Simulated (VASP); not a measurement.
Crystal: CuF2.

```xyz
3
Lattice="2.5939 -1.5901 0.0000 2.5939 1.5901 0.0000 -0.0026 0.0000 3.6580" Properties=species:S:1:pos:R:3 pbc="T T T"
Cu    0.0000    0.0000    0.0000
F     3.5680    0.0000    1.0568
F     1.6173    0.0000    2.6012
```

The cell comes from a database or a generator and needn't be the stable form of this composition.

Base run:

* Program: VASP 6.6.1
* Functional: LDA
* Potentials or basis: VASP PAW LDA potentials, release 64 (Cu, F)
* Cutoff: 520 eV
* k mesh: 7 × 7 × 5
* Occupations: gaussian, width 0.05 eV
* Spin: collinear spin, ferromagnetic start
* Starting moments: [0.6, 0.0, 0.0] μB
* Hubbard terms: Cu d U = 7 eV

Its results: pressure -8.4 GPa; site moments Cu +0.82; F +0.09 μB; largest force 2.191 eV/Å.

The run is repeated on the same cell with these changes: further incar settings from ALGO = Normal; EDIFF = 1e-06; NBANDS = 24 to ALGO = Fast; EDIFF = 1e-07; NBANDS = 24; fixed moment from none to 4 μB. What comes out?

Pressure 39.9 GPa; site moments Cu +1.89; F +0.71 μB; largest force 1.488 eV/Å.

Caveats: a cell with one magnetic atom can't hold antiferromagnetic order, which such compounds often take; forces of over 1 eV/Å show positions far from the minimum, so gaps and moduli don't describe the material at rest; the moment is held away from its start (some runs); the pressure on the cell as given is tens of GPa (some runs); the total moment is fixed, so each spin has its own Fermi level (some runs).

Run times: of two timed runs behind this (LDA+U single point; inputs of 3 atoms), the shorter took 3.6 min of wall time and the longer 5.1 min, on one MPI rank of Intel Xeon Platinum 8175M (Skylake/Cascade Lake). Launch command: `mpirun -np 1 vasp_std > vasp.out`. The hosts were shared with other jobs.
